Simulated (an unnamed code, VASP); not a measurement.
# Cross-check of Mo2N between VASP and the unnamed code, part 2 of 2

One calculation is typed for both programs; each brings its own data sets. How far apart do they land? Of the first pair: The cell is taken from a series of runs on this material, whose earlier steps may have relaxed, scaled, displaced or heated it; both programs get it as it stands.

VASP 6.6.1 and the unnamed code.

So far. Step 4 (Differences): The forces differ by 23 meV/Å r.m.s., which is 5.6 % of the r.m.s. force of 0.416 eV/Å (both taken over all components). Where the cell holds vacuum, a pressure given here is an average over it and none of the material.

### Step 6. VASP: single point, PBE, start cell, pair 2

Level of this step: PBE, no spin polarisation; plane waves and PAW (N, Mo_sv) (VASP).

The same cell, functional, mesh and smearing now go to VASP, with its own data sets.

Input file INCAR:

```
SYSTEM = Mo2N
PREC = Accurate
ENCUT = 520
EDIFF = 1E-06
NELM = 120
ISMEAR = 1
SIGMA = 0.2
LREAL = .FALSE.
ALGO = Normal
GGA = PE
NBANDS = 22
LASPH = .TRUE.
LORBIT = 11
LWAVE = .FALSE.
LCHARG = .FALSE.
ISIF = 2
LDIPOL = .TRUE.
IDIPOL = 3
DIPOL = 0.5 0.5 0.35
LVHAR = .TRUE.
GGA_COMPAT = .FALSE.
NELMDL = -8
KPAR = 2
```

Input file POSCAR:

```
Mo2N
1.0
    2.7171110790      0.0000000000      0.0000000000
   -1.3585555395      2.3530872193      0.0000000000
    0.0000000000      0.0000000000     28.6000000000
N Mo
1 2
Direct
    0.0000000000      0.0000000000      0.3496503497
    0.3333333333      0.6666666667      0.3999837064
    0.6666666667      0.3333333333      0.2993169930
```

Input file KPOINTS:

```
Automatic mesh
0
Gamma
18 18 1
0 0 0
```

PAW data sets: N and Mo_sv (PBE family, release 64).

Run with:

```bash
$ mpirun -np 2 vasp_std
```

Numbers of over 12 decimals in the logs are rounded to 6 here.

The program printed:

```text
[... set-up lines as in an earlier step ...]
 entering main loop
       N       E                     dE             d eps       ncg     rms          rms(c)
DAV:   1     0.285383227349E+03    0.28538E+03   -0.19259E+04  2204   0.122E+03
DAV:   2    -0.145470100949E+02   -0.29993E+03   -0.29035E+03  2084   0.347E+02
DAV:   3    -0.310989170221E+02   -0.16552E+02   -0.15846E+02  2096   0.721E+01
DAV:   4    -0.315506071788E+02   -0.45169E+00   -0.44533E+00  2040   0.109E+01
[...]
DAV:  24    -0.279403244714E+02   -0.34738E-05   -0.12845E-07  1084   0.964E-04    0.122E-04
DAV:  25    -0.279403256139E+02   -0.11424E-05   -0.48672E-08  1036   0.436E-04    0.639E-05
DAV:  26    -0.279403258770E+02   -0.26311E-06   -0.13974E-08   880   0.276E-04
   1 F= -.27940326E+02 E0= -.27940827E+02  d E =0.150391E-02
```

OUTCAR, selected parts (step 6):

```text
  Total        3.8666442      3.8666442      0.9985167      0.0000000      0.0000000      0.0000000
  in kB       33.8792149     33.8792149      8.7489205      0.0000000      0.0000000      0.0000000
  external PRESSURE =      25.5024501 kB  Pullay stress =       0.0000000 kB

 POSITION                                       TOTAL-FORCE (eV/Angst)
 -----------------------------------------------------------------------------------
      0.00000      0.00000     10.00000        -0.000000     -0.000000     -0.000000
     -0.00000      1.56872     11.43953         0.000000     -0.000000      0.357529
      1.35856      0.78436      8.56047         0.000000      0.000000     -0.357529
 -----------------------------------------------------------------------------------
    total drift:                               -0.000000     -0.000000      0.000027

  FREE ENERGIE OF THE ION-ELECTRON SYSTEM (eV)
  ---------------------------------------------------
  free  energy   TOTEN  =       -27.9403258770 eV

  energy  without entropy=      -27.9418297842  energy(sigma->0) =      -27.94082718

[... 3 further parts left out ...]
[key lines of the parts left out:]
E-fermi :  -1.5665
```

The run ends at a pressure of 2.55 GPa, with forces up to 0.36 eV/Å.

### Step 7. Comparison

Forces (eV/Å; atoms numbered as in POSCAR):

```tsv
atom	unnamed code x, y, z	VASP x, y, z
N1	0.000, 0.000, 0.000	0.000, 0.000, 0.000
Mo2	0.000, 0.000, 0.310	0.000, 0.000, 0.358
Mo3	0.000, 0.000, -0.310	0.000, 0.000, -0.358
```

The forces differ by 23 meV/Å r.m.s., which is 13.4 % of the r.m.s. force of 0.169 eV/Å (both taken over all components). Where the cell holds vacuum, a pressure given here is an average over it and none of the material.

### Step 8. The unnamed code: relaxation, PBE

The two programs are compared at the cell with which this relaxation starts, whose forces are those of its first step.

The structure compared here is the start of the unnamed-code relaxation; VASP solves that cell, so the two are compared at the walk's first step.

Input file input.yaml:

```yaml
crystal:
  lattice:
    - [2.8291568966, 0.0, 0.0]
    - [-1.4145784483, 2.4501217438, 0.0]
    - [0.0, 0.0, 28.6]
  atoms:
    - { symbol: "N", position: [0.0, 0.0, 0.3496503497] }
    - { symbol: Mo, position: [0.3333333333, 0.6666666667, 0.3982745419] }
    - { symbol: Mo, position: [0.6666666667, 0.3333333333, 0.3010261574] }
  periodic: [true, true, false]
kpoints:
  mp_grid: { grid: [18, 18, 1] }
hamiltonian:
  xc: pbe
  pseudopotentials: { kind: paw, paw: { folder: soft_1 } }
scf:
  occupations: { method: methfessel_paxton, width: 0.2 }
output:
  forces: true
  stress: true
  eigenvalues: true
relax:
  adjacent_minimum: "off"
  f_tol: 0.001
  max_steps: 60
```

Run with:

```bash
$ dft run input.yaml --threads 4 --pin off --max-ram 16384MiB --backend cpu --events-out ev --progress --plain --runs-dir out
```

The program printed:

```text
[...]
Crystal: 3 atoms, lattice volume = 198.249 Å³
Basis set: ecut = 420 eV, 3911 PW (Γ), exchange–correlation on 40×40×384 points (8 copies of the dense FFT grid, shifted against one another)
Bands: 21, of which v1, the nominal top of the filled ones, is band 17 counted from 1 (16 counted from 0)
Symmetry: 12 space group operations
[...]
--- Relaxed structure (4 steps of the walk, 4 accepted, 0 SCFs on fresh bases) ---
  F+E_penalty+E_count = -10293.89108393 eV   max|allowed force component| = 2.335e-6 eV/Å
  cell:  # Å, volume = 198.2489 Å³
    - [2.829157, 0.0, 0.0]
    - [-1.414578, 2.450122, 0.0]
    - [0.0, 0.0, 28.6]
  atoms:
    - { symbol: N, position: [0, 0, 0.349650] }
    - { symbol: Mo, position: [0.333333, 0.666667, 0.397138] }
    - { symbol: Mo, position: [0.666667, 0.333333, 0.302162] }
[key lines of the parts left out:]
SCF converged after 5 iterations
Free energy (F): -10293.891084 eV
Fermi energy:    -5.001194 eV
P = ½ c Tr σ = -0.9941 N/m
```

Elapsed: 11 s, on 4 threads of Arm Neoverse V1, shared host; peak memory 0.46 GiB.

### Step 9. VASP: single point, PBE, start cell, pair 3

The same cell, functional, mesh and smearing now go to VASP, with its own data sets.

INCAR is that of step 6.

Input file POSCAR:

```
Mo2N
1.0
    2.8291568966      0.0000000000      0.0000000000
   -1.4145784483      2.4501217438      0.0000000000
    0.0000000000      0.0000000000     28.6000000000
N Mo
1 2
Direct
    0.0000000000      0.0000000000      0.3496503497
    0.3333333333      0.6666666667      0.3982745455
    0.6666666667      0.3333333333      0.3010261538
```

KPOINTS is that of step 6.

Run with:

```bash
$ mpirun -np 2 vasp_std
```

The program printed:

```text
[... set-up lines as in an earlier step ...]
 entering main loop
       N       E                     dE             d eps       ncg     rms          rms(c)
DAV:   1     0.272457441464E+03    0.27246E+03   -0.18947E+04  2260   0.120E+03
DAV:   2    -0.134174252894E+02   -0.28587E+03   -0.27563E+03  2066   0.334E+02
DAV:   3    -0.310982264193E+02   -0.17681E+02   -0.16803E+02  2098   0.715E+01
DAV:   4    -0.318066247582E+02   -0.70840E+00   -0.66803E+00  2096   0.122E+01
[...]
DAV:  23    -0.280234089835E+02   -0.52688E-05   -0.15495E-07  1080   0.150E-03    0.259E-04
DAV:  24    -0.280234117809E+02   -0.27974E-05   -0.11145E-07  1052   0.749E-04    0.102E-04
DAV:  25    -0.280234127623E+02   -0.98142E-06   -0.41480E-08  1000   0.525E-04
   1 F= -.28023413E+02 E0= -.28022378E+02  d E =-.310424E-02
```

OUTCAR, selected parts (step 9):

```text
  Total       -1.4492112     -1.4492112     -0.8621911      0.0000000     -0.0000000     -0.0000000
  in kB      -11.7120123    -11.7120123     -6.9679241      0.0000000     -0.0000000     -0.0000000
  external PRESSURE =     -10.1306495 kB  Pullay stress =       0.0000000 kB

 POSITION                                       TOTAL-FORCE (eV/Angst)
 -----------------------------------------------------------------------------------
      0.00000      0.00000     10.00000        -0.000000      0.000000      0.000000
     -0.00000      1.63341     11.39065        -0.000000      0.000000     -0.299639
      1.41458      0.81671      8.60935         0.000000     -0.000000      0.299639
 -----------------------------------------------------------------------------------
    total drift:                                0.000000      0.000000     -0.000012

  FREE ENERGIE OF THE ION-ELECTRON SYSTEM (eV)
  ---------------------------------------------------
  free  energy   TOTEN  =       -28.0234127623 eV

  energy  without entropy=      -28.0203085208  energy(sigma->0) =      -28.02237802

[... 1 part as in an earlier step ...]

[... 2 further parts left out ...]
[key lines of the parts left out:]
E-fermi :  -1.7088
```

The run ends at a pressure of -1.01 GPa, with forces up to 0.30 eV/Å.

### Step 10. Comparison

Forces (eV/Å; atoms numbered as in POSCAR):

```tsv
atom	unnamed code x, y, z	VASP x, y, z
N1	0.000, 0.000, 0.000	0.000, 0.000, 0.000
Mo2	0.000, 0.000, -0.341	0.000, 0.000, -0.300
Mo3	0.000, 0.000, 0.341	0.000, 0.000, 0.300
```

The forces differ by 19 meV/Å r.m.s., which is 13.7 % of the r.m.s. force of 0.141 eV/Å (both taken over all components). Where the cell holds vacuum, a pressure given here is an average over it and none of the material.

### Step 11. What came out

| Item | Value |
| --- | --- |
| r.m.s. force difference (single point, PBE, pair 1) | 5.6 % of the r.m.s. force |
| r.m.s. force difference (single point, PBE, start cell, pair 2) | 23 meV/Å |
| r.m.s. force difference (single point, PBE, start cell, pair 3) | 19 meV/Å |

What this shows: The r.m.s. force difference is 23 meV/Å (single point, PBE, start cell, pair 2), beyond the 12 meV/Å picked in this series as the mark of a large difference. What causes the difference of the single point, PBE, pair 1 pair stays open here. What causes the difference of the single point, PBE, start cell, pair 2 pair stays open here. What causes the difference of the single point, PBE, start cell, pair 3 pair stays open here. 12 further pairs of this series are not shown here. How closely two codes agree says nothing of how well the functional describes the real material.

[Lines on the potential files, build, host, timing and source positions are cut from VASP's logs without a mark.]

[Logs are printed without paths, hosts, clocks, repeated set-up lines and the standing remarks that a program may print on its own settings, such as how far it seeks lower states.]

[Hosts, paths, dates, database ids (printed as entryN), source tags and the programs' standing remarks are cut or masked in the printed files.]

[VASP runs that did not converge can be left out without a line of their own.]
